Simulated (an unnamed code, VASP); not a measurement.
# W2N in two plane-wave programs

One calculation is typed for both programs; each brings its own data sets. How far apart do they land? The cell is taken from a series of runs on this material, whose earlier steps may have relaxed, scaled, displaced or heated it; both programs get it as it stands.

Program: the unnamed code. Level of theory: plane waves, with VASP 6.6.1 beside it; PBE. Results are calculated unless marked as measured.

## 1. The starting structure

The cell holds 3 atoms: 1 N and 2 W. Its edges and angles: a = 2.891 Å, b = 2.891 Å, c = 29.624 Å, α = 90.0°, β = 90.0°, γ = 120.0°. Vacuum lies along c.

## 2. The unnamed code: zone-centre phonons, PBE

The unnamed code runs on its PAW soft_1 files.

Second derivatives magnify differences that forces hide, and they need a tight electronic threshold.

The input, input.yaml:

```yaml
crystal:
  lattice:
    - [2.8908605693, 0.0, 0.0]
    - [-1.4454302846, 2.5035586918, 0.0]
    - [0.0, 0.0, 29.6237063742]
  atoms:
    - { symbol: "N", position: [0.0, 0.0, 0.3375674831] }
    - { symbol: W, position: [0.3333333333, 0.6666666667, 0.3833650572] }
    - { symbol: W, position: [0.6666666667, 0.3333333333, 0.291769909] }
  periodic: [true, true, false]
kpoints:
  mp_grid: { grid: [18, 18, 1] }
hamiltonian:
  xc: pbe
  pseudopotentials: { kind: paw, paw: { folder: soft_1 } }
scf:
  occupations: { method: methfessel_paxton, width: 0.2 }
output:
  eigenvalues: true
phonons:
  method: dfpt
```

Run with:

```sh
> dft run input.yaml --threads 4 --pin off --max-ram 16384MiB --backend cpu --events-out ev --progress --plain --runs-dir out
```

Numbers of over 12 decimals in the logs are rounded to 6 here.

Log:

```text
Warning: crystal.symmetry: narrowed to the stabiliser of the run's FFT grids — unitary ops 12 → 6. A phonons.method: dfpt run fills in the rows of the dynamical matrix that it does not solve by its symmetry operations, which is exact only for operations that map its FFT grids onto themselves: filled in by any other, the frequencies could depend on the order in which like atoms are typed, or, by more than the grids' own error, on where the crystal sits among the grids' points. Excluded: 6 operations. The run can therefore solve more perturbations, solve them on more k-points, or both, and cost more. [rest of the remark cut]
Engine: dft, aarch64-unknown-linux-gnu
Pseudopotentials: kind: paw
Pseudopotential: N, paw, valence charge 5, recommended cutoff 420 eV (normal), soft_1/N.paw
Pseudopotential: W, paw, valence charge 14, recommended cutoff 420 eV (normal), soft_1/W.paw
Functional definition: PBE
  parameter kappa = 0.804
  parameter beta = 0.066725
  exchange = pbe_x(kappa = kappa, mu = beta*pi^2/3)
  correlation = pbe_c(beta = beta)
Crystal: 3 atoms, lattice volume = 214.400 Å³
Basis set: ecut = 420 eV, 4203 PW (Γ), exchange–correlation on 40×40×400 points (8 copies of the dense FFT grid, shifted against one another)
Bands: 21, of which v1, the nominal top of the filled ones, is band 17 counted from 1 (16 counted from 0)
Symmetry: 12 space group operations
k-points: 91 of 324 (irreducible under 2 space group operations, time reversal used)
Non-local potential: N, projectors of the file, l = 0: 2, l = 1: 2, l = 2: 1
Non-local potential: W, projectors of the file, l = 0: 3, l = 1: 2, l = 2: 2, l = 3: 1
PAW form: soft (Blöchl's): semilocal exchange-correlation on the pseudo side does not see the compensation charge
PAW one-centre angular grid: N, 110 points (default); XC on 64 Gauss nodes
PAW one-centre angular grid: W, 590 points (default); XC on 64 Gauss nodes
Initial density: superposition of atomic densities (neutral atoms: chi_scale 0, normalization atom)
Initial wavefunctions: pseudopotential atomic-orbital guess
Functional: x = pbe(κ = 0.804, μ = 0.219515), c = pbe(β = 0.066725)
SCF iter   1: F=—  HF=-21154.662295 eV  |F-HF|=—  |Δ(HF+E_count)|=         —  Δρ=5.22e-2  dr2=8.18e0  ethr=3.10e-3  ⟨swp⟩=11.8  Hψ=33440  notcnv=0
automatic band count: the SCF goes on with 25 bands, as 21 were too few: they end inside the smearing window of the response
preconditioner: auto → LDOS  [metal: Δε(μ)=0.023 eV  Ē_g=9.884 eV  σ=0.200 eV  W_gap=0.10  n_scr=18 (ndim 8)  ℏωp=10.5 eV  f_vac=0.745  D(μ)=1.90/eV (n_scr^D=10)  β→1.0]
SCF iter   2: F=—  HF=-21153.284472 eV  |F-HF|=—  |Δ(HF+E_count)|=    1.38e0  S|Δr|=    0.00e0  Δρ=3.46e-2  dr2=2.50e0  ethr=3.10e-3  ⟨swp⟩=4.7  Hψ=7695  notcnv=0  defer=167
SCF iter   3: F=—  HF=-21152.780229 eV  |F-HF|=—  |Δ(HF+E_count)|=   5.04e-1  S|Δr|=    0.00e0  Δρ=3.82e-3  dr2=3.68e-2  ethr=3.10e-3  ⟨swp⟩=3.3  Hψ=5550  notcnv=0  defer=147
SCF iter   4: F=—  HF=-21152.785513 eV  |F-HF|=—  |Δ(HF+E_count)|=   5.28e-3  S|Δr|=    0.00e0  Δρ=1.49e-3  dr2=3.80e-3  ethr=1.12e-4  ⟨swp⟩=3.3  Hψ=4808  notcnv=0  defer=149
SCF iter   5: F=—  HF=-21152.784080 eV  |F-HF|=—  |Δ(HF+E_count)|=   1.43e-3  S|Δr|=    0.00e0  Δρ=4.33e-4  dr2=1.69e-4  ethr=1.15e-5  ⟨swp⟩=4.1  Hψ=4926  notcnv=0  defer=149
SCF iter   6: F=—  HF=-21152.784167 eV  |F-HF|=—  |Δ(HF+E_count)|=   8.77e-5  S|Δr|=    0.00e0  Δρ=1.68e-4  dr2=6.23e-5  ethr=5.13e-7  ⟨swp⟩=3.7  Hψ=4958  notcnv=0  defer=149
SCF iter   7: F=—  HF=-21152.784156 eV  |F-HF|=—  |Δ(HF+E_count)|=   1.17e-5  S|Δr|=    0.00e0  Δρ=5.71e-5  dr2=3.91e-6  ethr=1.89e-7  ⟨swp⟩=3.6  Hψ=4390  notcnv=0  defer=149
SCF iter   8: F=—  HF=-21152.784155 eV  |F-HF|=—  |Δ(HF+E_count)|=   1.59e-7  S|Δr|=    0.00e0  Δρ=1.12e-5  dr2=4.58e-7  ethr=1.18e-8  ⟨swp⟩=3.2  Hψ=4305  notcnv=0  defer=149
SCF iter   9: F=—  HF=-21152.784130 eV  |F-HF|=—  |Δ(HF+E_count)|=   2.51e-5  S|Δr|=    0.00e0  Δρ=5.05e-6  dr2=3.45e-8  ethr=1.39e-9  ⟨swp⟩=4.3  Hψ=4763  notcnv=0  defer=149
SCF iter  10: F=—  HF=-21152.784130 eV  |F-HF|=—  |Δ(HF+E_count)|=   1.44e-8  S|Δr|=    0.00e0  Δρ=6.31e-7  dr2=5.91e-10  ethr=1.04e-10  ⟨swp⟩=3.6  Hψ=4707  notcnv=0  defer=149
SCF iter  11: F=—  HF=-21152.784130 eV  |F-HF|=—  |Δ(HF+E_count)|=   6.05e-9  S|Δr|=    0.00e0  Δρ=1.10e-7  dr2=2.43e-11  ethr=1.79e-12  ⟨swp⟩=4.4  Hψ=5521  notcnv=0  defer=149
SCF iter  12: F=-21152.784130 eV  HF=-21152.784130 eV  |F-HF|=1.46e-11  |Δ(HF+E_count)|=  2.47e-10  S|Δr|=    0.00e0  Δρ=1.76e-8  dr2=5.47e-13  ethr=1.00e-12  ⟨swp⟩=25.3  Hψ=19772  notcnv=0
SCF 1 converged in 12 iterations: F = -21152.784130 eV  dr2 = 5.47e-13
  greatest PAW one-centre occupation: 0.999 electrons in one spin orbital (limit 2), on the W atom at site 2 (counted from 0), in its partial waves of l = 0
DFPT response loops at Γ: preconditioner auto → none (partly filled bands, converged f_vac=0.750); β = 0.50; Broyden in place of MSR1
SCF converged after 12 iterations
Stability not checked: this state was not tested for a lower state beside it, because cold or Methfessel-Paxton smearing, or corrected tetrahedra, fill the levels in a way that the test cannot read (fill_not_monotonic; see scf.lower_state_search)
Free energy (F): -21152.784130 eV
Harris-Foulkes:  -21152.784130 eV  (|F-HF|=1.46e-11)
Internal energy: -21152.787941 eV  (E = F + TS)
E sigma→0 (E₀):  -21152.785083 eV
Entropy (-TS):   0.003811 eV (1.270 meV/atom)
Fermi energy:    -5.103796 eV
Step filling:    the computed levels leave a gap of 0.0000 eV = 0.0 smearing widths at the electron count; against every level under it full and every level over it empty, smearing changes F+E_penalty+E_count by +1.423 meV and its σ→0 estimate by +0.470 meV
--- Per-component energies (eV) ---
  E_band       = -1035.281999
  E_kinetic    = 965.377135
  E_local      = -81239.455837  (includes V_loc(G=0)·N_el)
  E_nonlocal   = -15.392240
  E_hartree    = 40064.828743
  E_xc         = -590.123578
  E_vxc        = -531.876322  (∫ρ·V_xc dr)
  E_paw        = -17282.870931  (= ΣΔE_a)
  E_vpaw       = -343.593272  (= ΣTr[D̂ρ^β])
  E_aug_tail   = 0.001137  (compensation charges beyond the density's cutoff)
  E_ewald      = 36944.847630
  E_smearing   = 0.003811  (= −TS)
  E_closure    = -0.000000  (closes the sum)
  Σ components = -21152.784130   (vs F -21152.784130, Δ=0.00e0)
--- Band table (eV; the first three rows and the last of 91) ---
  k-point 0: bands = [... 13 lower, -6.7911, -6.4941, -6.3918, -6.3918, -5.5422, -4.5348, -4.5348, -4.3643, ... 4 higher]
  k-point 1: bands = [... 13 lower, -6.7470, -6.6837, -6.5683, -6.2899, -5.4335, -4.7345, -4.7158, -4.1299, ... 4 higher]
  k-point 2: bands = [... 13 lower, -7.3063, -6.8491, -6.4195, -5.9895, -5.2977, -4.9277, -4.8389, -3.8502, ... 4 higher]
  k-point 90: bands = [... 13 lower, -7.2435, -7.0023, -6.3909, -4.8281, -4.1062, -3.4633, -2.5782, -2.0213, ... 4 higher]
  ° read free of the cell's end (the report's vacuum.weakly_bound_levels)
--- Phonons (Γ-DFPT): 6 representative perturbations + reference, on 91 of 324 k-points (Σ response iterations 33) ---
  ASR residual: 8.415e-5 → 0.000e0 eV/Å²; symmetrization residual: 1.354e-5 eV/Å²
  The last average, over the group as it would stand without the narrowing to the FFT grids, took up to 4.411e-7 eV/Å² of the zone centre's force constants
  ASR residual per site (eV/Å²): 1.73e-5 8.41e-5 8.33e-5
  Γ frequencies (cm⁻¹): 0.00 0.00 0.00 78.10 78.10 137.38 209.16 209.16 614.23
  non-analytic LO–TO correction: not included (Born effective charges unavailable; polar crystals: no LO–TO splitting at Γ)
```

Wall time 1.7 min (4 threads of Arm Neoverse V1, shared host); peak memory 1.4 GiB.

The column dr2 measures how far the density is from self-consistency, as an energy; F and HF (Harris–Foulkes) agree once it is small.

(Part 1 of 2 ends here.)

[Lines on the potential files, build, host, timing and source positions are cut from VASP's logs without a mark.]

[Logs are printed without paths, hosts, clocks, repeated set-up lines and the standing remarks that a program may print on its own settings, such as how far it seeks lower states.]

[Hosts, paths, dates, database ids (printed as entryN), source tags and the programs' standing remarks are cut or masked in the printed files.]

[VASP runs that did not converge can be left out without a line of their own.]
